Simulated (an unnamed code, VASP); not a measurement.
## SbPd4 in VASP and in the unnamed code

```
CELL_PARAMETERS angstrom
-2.77241 2.77241 2.77241
2.77241 -2.77241 2.77241
2.77241 2.77241 -2.77241
ATOMIC_POSITIONS crystal
Sb 0.00000 0.00000 0.00000
Pd 0.50000 0.50000 0.50000
Pd 0.50000 0.00000 0.00000
Pd 0.00000 0.00000 0.50000
Pd 0.00000 0.50000 0.00000
```

Change from the starting cell: species swapped into the Hg4Pt type (Im-3m, No. 229).

Alike in both runs: task relaxation of cell and atoms; functional PBE; k mesh 4 × 4 × 4; occupations gaussian, width 0.1 eV; no spin polarisation.

|  | VASP | unnamed code |
| --- | --- | --- |
| version | VASP 6.6.1 | unnamed code |
| potentials or method | VASP PAW PBE potentials, release 64 (Sb, Pd) | scalar-relativistic, plane waves, PAW |
| plane-wave cutoff (eV) | 600 | 420 |
| valence electrons in the cell | 45 | 87 |

|  | VASP | unnamed code | unnamed code less VASP |
| --- | --- | --- | --- |
| gap on the k mesh at the Fermi level, each at its own relaxed structure (eV) | none | none | - |
| relaxed volume (Å³/atom) | 20.77 | 20.75 | -0.027 |
| relaxed cell length with the largest relative difference (Å) | 5.129 | 5.127 | -0.0022 |
| energy change over the relaxation (meV/atom) | -311 | -318 | -7.6 |

A gap of «none» marks a metal or a gap that the smearing closes. The two sets of potentials don't hold the same shells in valence.

Caveats: the k mesh is coarse (spacing up to 0.40 Å⁻¹), so the values aren't converged; the volume moved by over 15 %. Spin-orbit coupling is left out, which matters for the levels of Sb.

Cost of the runs:

- unnamed code: 25 s of wall time on 1 thread of an Arm Neoverse N1, started by `dft run input.yaml --threads 1 --pin off --max-ram 2048MiB --backend cpu --events-out ev --progress --plain --runs-dir out`.

Each time is that of a single run on a shared host, so it is rough. The unnamed code's time covers its whole relaxation, of 5 steps. The unnamed code was a development build. These times show the scale of the cost.
